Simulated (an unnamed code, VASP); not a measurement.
# BaPbO3: VASP beside the unnamed code, part 3 of 3

One calculation is typed for both programs; each brings its own data sets. How far apart do they land? The cell is taken from a series of runs on this material, whose earlier steps may have relaxed, scaled, displaced or heated it; both programs get it as it stands.

VASP 6.6.1 and the unnamed code.

So far: The structure; VASP: relaxation of cell and atoms, PBEsol, pair 1; the unnamed code: relaxation of cell and atoms, PBEsol, pair 1; Comparison.

### Step 5. VASP: relaxation of cell and atoms, PBEsol, pair 2

Level of this step: PBEsol; plane waves and PAW (Ba_sv, Pb_d, O); invented cell (VASP).

The relaxed volume is the usual yardstick between codes: in a stiff, nearly cubic crystal its relative difference is about their pressure difference at one cell divided by the bulk modulus. This pair takes another cell of the material, with 20 atoms against 10 for the pair before.

File INCAR:

```
SYSTEM = BaPbO3
PREC = Accurate
ENCUT = 600
EDIFF = 1E-07
NELM = 120
ISMEAR = 1
SIGMA = 0.2
LREAL = .FALSE.
ALGO = Normal
GGA = PS
NBANDS = 104
LORBIT = 11
LWAVE = .FALSE.
LCHARG = .FALSE.
ISIF = 3
IBRION = 2
NSW = 80
EDIFFG = -0.005
LASPH = .TRUE.
GGA_COMPAT = .FALSE.
NELMIN = 4
KPAR = 4
```

File POSCAR:

```
BaPbO3
1.0
    0.0000000000     -4.2810550000     -4.2810550000
    0.0000000000     -4.2810550000      4.2810550000
   -8.5621100000     -4.2810550000      0.0000000000
Ba Pb O
4 4 12
Direct
    0.5000000000      0.5000000000      0.0000000000
    0.0000000000      0.0000000000      0.0000000000
    0.2500000000      0.2500000000      0.5000000000
    0.7500000000      0.7500000000      0.5000000000
    0.3750000000      0.8750000000      0.2500000000
    0.8750000000      0.3750000000      0.2500000000
    0.1250000000      0.6250000000      0.7500000000
    0.6250000000      0.1250000000      0.7500000000
    0.1775571676      0.1775571676      0.2500000000
    0.5724428324      0.5724428324      0.2500000000
    0.8224428324      0.8224428324      0.7500000000
    0.4275571676      0.4275571676      0.7500000000
    0.0724428324      0.6775571676      0.2500000000
    0.6775571676      0.0724428324      0.2500000000
    0.9275571676      0.3224428324      0.7500000000
    0.3224428324      0.9275571676      0.7500000000
    0.2500000000      0.7500000000      0.5000000000
    0.7500000000      0.2500000000      0.5000000000
    1.0000000000      0.5000000000      0.0000000000
    0.5000000000      1.0000000000      0.0000000000
```

File KPOINTS:

```
Automatic mesh
0
Gamma
6 6 6
0 0 0
```

Potentials, in the order of the species: Ba_sv, Pb_d and O (PBE family, release 64).

Command:

```console
mpirun -np 4 vasp_std
```

Numbers of over 12 decimals in the logs are rounded to 6 here.

What it wrote:

```text
[banner, memory and clock lines left out]
running    4 mpi-ranks, on    1 nodes
[...]
|                                                                             |
|               ----> ADVICE to this user running VASP <----                  |
|                                                                             |
|     You have a (more or less) 'large supercell' and for larger cells it     |
|     might be more efficient to use real-space projection operators.         |
|     Therefore, try LREAL= Auto in the INCAR file.                           |
|     Mind: For very accurate calculation, you might also keep the            |
|     reciprocal projection scheme (i.e. LREAL=.FALSE.).                      |
|                                                                             |

 [... a notice as in an earlier step ...]

 LDA part: xc-table for (Slater+PW92), standard interpolation
 POSCAR, INCAR and KPOINTS ok, starting setup
[...]
entering main loop
[...]
DAV:   3    -0.100667447282E+03   -0.42217E+03   -0.40386E+03  7168   0.246E+02
DAV:   4    -0.137530462630E+03   -0.36863E+02   -0.36379E+02  9160   0.745E+01
[...]
DAV:  16    -0.121850350334E+03    0.31766E-06   -0.92325E-07  8064   0.424E-03    0.673E-04
DAV:  17    -0.121850350207E+03    0.12670E-06   -0.53980E-08  4456   0.181E-03    0.416E-04
DAV:  18    -0.121850350197E+03    0.97098E-08   -0.27161E-08  4304   0.971E-04
   1 F= -.12185035E+03 E0= -.12186885E+03  d E =-.121850E+03
[... from here on, the cycles between the ionic steps are left out ...]
   6 F= -.12195931E+03 E0= -.12197837E+03  d E =-.451148E-03
   7 F= -.12196025E+03 E0= -.12197907E+03  d E =-.139512E-02
   8 F= -.12196034E+03 E0= -.12197871E+03  d E =-.148910E-02
   9 F= -.12196058E+03 E0= -.12197915E+03  d E =-.172711E-02
  10 F= -.12196089E+03 E0= -.12197945E+03  d E =-.312131E-03
  11 F= -.12196092E+03 E0= -.12197947E+03  d E =-.334637E-03
  12 F= -.12196103E+03 E0= -.12197955E+03  d E =-.113886E-03
  13 F= -.12196114E+03 E0= -.12197958E+03  d E =-.226526E-03
  14 F= -.12196121E+03 E0= -.12197962E+03  d E =-.680242E-04
 trial-energy change:   -0.000068  1 .order   -0.000064   -0.000127   -0.000002
 step:   1.1226(harm=  1.1255)  dis= 0.00088  next Energy=  -121.961211 (dE=-0.680E-04)
 reached required accuracy - stopping structural energy minimisation
```

Hardware: 4 MPI ranks of Intel Xeon Platinum 8488C (Sapphire Rapids), shared host.

OUTCAR, selected parts (step 5):

```text
  Total       -0.0948256      0.0004723      0.0004723      0.0000000     -0.0000000      0.0000000
  in kB       -0.4815081      0.0023985      0.0023985      0.0000000     -0.0000000      0.0000000
  external PRESSURE =      -0.1589037 kB  Pullay stress =       0.0000000 kB

 POSITION                                       TOTAL-FORCE (eV/Angst)
 -----------------------------------------------------------------------------------
     -0.00000     -4.25023     -0.00000         0.000000      0.000000      0.000000
     -0.00000     -0.00000      0.00000         0.000000      0.000000      0.000000
     -4.36664     -4.25023     -0.00000         0.000000      0.000000     -0.000000
     -4.36664     -8.50046     -0.00000         0.000000      0.000000      0.000000
     -2.18653     -6.37534      2.12511        -0.002880     -0.000000     -0.000000
     -2.18653     -6.37534     -2.12511        -0.002880      0.000000     -0.000000
     -6.54676     -6.37534      2.12511         0.002880      0.000000      0.000000
     -6.54676     -6.37534     -2.12511         0.002880      0.000000      0.000000
     -2.18885     -2.54419     -0.00000         0.001203     -0.000329      0.000000
     -2.18885     -5.95626     -0.00000         0.001203      0.000329      0.000000
     -6.54444    -10.20649     -0.00000        -0.001203      0.000329     -0.000000
     -6.54444     -6.79442     -0.00000        -0.001203     -0.000329     -0.000000
     -2.18885     -4.25023      2.54419         0.001203     -0.000000      0.000329
     -2.18885     -4.25023     -2.54419         0.001203     -0.000000     -0.000329
[...]
-----------------------------------------------------------------------------------
    total drift:                               -0.000000     -0.000000     -0.000000

  FREE ENERGIE OF THE ION-ELECTRON SYSTEM (eV)
  ---------------------------------------------------
  free  energy   TOTEN  =      -121.9612105776 eV

  energy  without entropy=     -122.0164485757  energy(sigma->0) =     -121.97962324

[... 1 part as in an earlier step ...]

[... 3 further parts left out ...]
[key lines of the parts left out:]
E-fermi :   3.2397
```

The run keeps the 16 symmetry operations of its start, so it cannot find a distortion of lower symmetry.

### Step 6. The unnamed code: relaxation of cell and atoms, PBEsol, pair 2

The same cell, functional, mesh and smearing now go to the unnamed code, which takes its cutoff from its data sets.

The cell is taken from a series of runs on this material, whose earlier steps may have relaxed, scaled, displaced or heated it; both programs get it as it stands.

File input.yaml:

```yaml
crystal:
  lattice:
    - [0.0, -4.2810551391, -4.2810551391]
    - [0.0, -4.2810551391, 4.2810551391]
    - [-8.5621102783, -4.2810551391, 0.0]
  atoms:
    - { symbol: Ba, position: [0.5, 0.5, 0.0] }
    - { symbol: Ba, position: [1.0, 0.0, 0.0] }
    - { symbol: Ba, position: [0.25, 0.25, 0.5] }
    - { symbol: Ba, position: [0.75, 0.75, 0.5] }
    - { symbol: Pb, position: [0.375, 0.875, 0.25] }
    - { symbol: Pb, position: [0.875, 0.375, 0.25] }
    - { symbol: Pb, position: [0.125, 0.625, 0.75] }
    - { symbol: Pb, position: [0.625, 0.125, 0.75] }
    - { symbol: O, position: [0.1775571367, 0.1775571367, 0.25] }
    - { symbol: O, position: [0.5724428633, 0.5724428633, 0.25] }
    - { symbol: O, position: [0.8224428633, 0.8224428633, 0.75] }
    - { symbol: O, position: [0.4275571367, 0.4275571367, 0.75] }
    - { symbol: O, position: [0.0724428633, 0.6775571367, 0.25] }
    - { symbol: O, position: [0.6775571367, 0.0724428633, 0.25] }
    - { symbol: O, position: [0.9275571367, 0.3224428633, 0.75] }
    - { symbol: O, position: [0.3224428633, 0.9275571367, 0.75] }
    - { symbol: O, position: [0.25, 0.75, 0.5] }
    - { symbol: O, position: [0.75, 0.25, 0.5] }
    - { symbol: O, position: [0.0, 0.5, 1.0] }
    - { symbol: O, position: [0.5, 0.0, 1.0] }
kpoints:
  mp_grid: { grid: [6, 6, 6] }
hamiltonian:
  xc: pbesol
  pseudopotentials: { kind: paw, paw: { folder: soft_1 }, xc_functional: pbe }
scf:
  occupations: { method: methfessel_paxton, width: 0.2 }
output:
  forces: true
  stress: true
  eigenvalues: true
relax:
  adjacent_minimum: "off"
  f_tol: 0.002
  max_steps: 120
  cell: { stress_tol: 0.03 }
```

Command:

```console
dft run input.yaml --threads 4 --pin off --max-ram 16384MiB --backend cpu --events-out ev --progress --plain --runs-dir out
```

What it wrote:

```text
[...]
Crystal: 20 atoms, lattice volume = 313.843 Å³
Basis set: ecut = 420 eV, 6141 PW (Γ), exchange–correlation on 90×90×128 points (8 copies of the dense FFT grid, shifted against one another)
Bands: 104, of which v1, the nominal top of the filled ones, is band 84 counted from 1 (83 counted from 0)
Symmetry: 16 space group operations
[...]
k-points: 30 of 216
[...]
- { symbol: O, position: [0.071442, 0.677942, 0.250616] }
    - { symbol: O, position: [0.677942, 0.071442, 0.250616] }
    - { symbol: O, position: [0.928558, 0.322058, 0.749384] }
    - { symbol: O, position: [0.322058, 0.928558, 0.749384] }
    - { symbol: O, position: [0.25, 0.75, 0.5] }
    - { symbol: O, position: [0.75, 0.25, 0.5] }
    - { symbol: O, position: [-5.551115123125783e-17, 0.5, 1.0] }
    - { symbol: O, position: [0.5, -5.551115123125783e-17, 1.0] }
[key lines of the parts left out:]
SCF converged after 6 iterations
Free energy (F): -77214.484770 eV
Fermi energy:    8.997139 eV
P = ⅓ Tr σ = 0.0014 GPa (0.014 kbar)
```

The job ended after 2.7 min (4 threads of Arm Neoverse V1, shared host; peak memory 1.5 GiB).

### Step 7. Side by side

Both answers:

```tsv
quantity	unnamed code	VASP	difference
volume (Å³)	312.79	315.52	-0.87 %
edge a after relaxation, in the typed setting (Å)	5.990	6.011	-0.35 %
edge c after relaxation, in the typed setting (Å)	9.693	9.713	-0.20 %
```

Our record labels this cell a metal in the unnamed code alone; each run is judged by its own test, so with a small gap or wide smearing the label says little about the levels.

### Step 8. Outcome

| Quantity | Value |
| --- | --- |
| difference in volume (relaxation of cell and atoms, PBEsol, pair 1) | -0.75 % |
| difference in volume (relaxation of cell and atoms, PBEsol, pair 2) | -0.87 % |

**Reading.** The difference in volume is -0.87 % (relaxation of cell and atoms, PBEsol, pair 2), within the 1.2 % picked in this series as the mark of a large difference, as far as the stopping tolerances let one tell. Such differences can come from data sets, numerical settings and the points named under the comparisons, not from the functional's error against experiment.

[Lines on the potential files, build, host, timing and source positions are cut from VASP's logs without a mark.]

[Logs are printed without paths, hosts, clocks, repeated set-up lines and the standing remarks that a program may print on its own settings, such as how far it seeks lower states.]

[Hosts, paths, dates, database ids (printed as entryN), source tags and the programs' standing remarks are cut or masked in the printed files.]

[VASP runs that did not converge can be left out without a line of their own.]
